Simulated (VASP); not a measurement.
Here is the system:

```
AgI
1.0
    0.00000     3.05832     3.05832
    3.05832     0.00000     3.05832
    3.05832     3.05832     0.00000
Ag I
1 1
Direct
  0.00000   0.00000   0.00000
  0.50000   0.50000   0.50000
```

Computed with r2SCAN meta-GGA, VASP's PBE PAW potentials (set 64) (plane waves; VASP). Numerical set-up: 400 eV cut-off, 8×8×8 Γ-centred mesh, tetrahedra with Blöchl corrections, potentials Ag I.

Unless said otherwise, spin-orbit coupling is left out, though it shifts the bands of the heavy elements here.

Task: Tabulate the total density of states (states/eV per cell) against energy (eV; zero at the valence-band maximum or, without a gap, the Fermi level).

Result: 
```
E (eV) | DOS (states/eV)
    -9.95 |  0.00
    -9.71 |  0.00
    -9.59 |  0.00
    -9.35 |  0.00
    -9.23 |  0.00
    -8.99 |  0.00
    -8.87 |  0.00
    -8.63 |  0.00
    -8.51 |  0.00
    -8.27 |  0.00
    -8.15 |  0.00
    -7.91 |  0.00
    -7.79 |  0.00
    -7.55 |  0.00
    -7.43 |  0.00
    -7.19 |  0.00
    -6.95 |  0.00
    -6.83 |  0.00
    -6.59 |  0.00
    -6.47 |  0.00
    -6.23 |  0.00
    -6.11 |  0.00
    -5.87 |  0.00
    -5.75 |  0.00
    -5.51 |  0.00
    -5.39 |  0.00
    -5.15 |  0.00
    -5.03 |  0.11
    -4.79 | ## 1.11
    -4.67 | ### 1.87
    -4.43 | ##### 3.39
    -4.31 | ### 2.40
    -4.07 | ########### 7.68
    -3.83 | ######### 6.40
    -3.71 | ####### 4.75
    -3.47 | ##### 3.23
    -3.35 | ## 1.71
    -3.11 | ########### 7.61
    -2.99 | ############################## 21.5
    -2.75 | # 0.93
    -2.63 | ########## 7.14
    -2.39 | #### 2.93
    -2.27 | #### 2.61
    -2.03 | ## 1.64
    -1.91 | ## 1.73
    -1.67 | ### 2.18
    -1.55 | ### 2.05
    -1.31 | ### 2.25
    -1.07 | ## 1.76
    -0.95 | ## 1.69
    -0.71 | ## 1.69
    -0.59 | ## 1.72
    -0.35 | ## 1.63
    -0.23 | ## 1.33
     0.01 |  0.02
     0.13 |  0.00
     0.37 |  0.00
     0.49 |  0.00
     0.73 |  0.00
     0.85 |  0.00
     1.09 |  0.00
     1.21 |  0.00
     1.45 |  0.05
     1.57 |  0.09
     1.81 |  0.17
     2.05 |  0.23
     2.17 |  0.26
     2.41 |  0.34
     2.53 | # 0.38
     2.77 | # 0.48
     2.89 | # 0.54
     3.13 | # 0.72
     3.25 | # 0.90
     3.49 | # 1.02
     3.61 | # 1.02
     3.85 | ## 1.16
     3.97 | ## 1.23
     4.21 | ## 1.55
     4.33 | # 0.96
     4.57 |  0.01
```
Within 2 eV below the valence-band maximum the largest weight inside VASP's projection spheres is I p, then Ag d.

The structure was generated: AgI was put into the rock salt type (Fm-3m), which need not be its known phase. It was relaxed first.
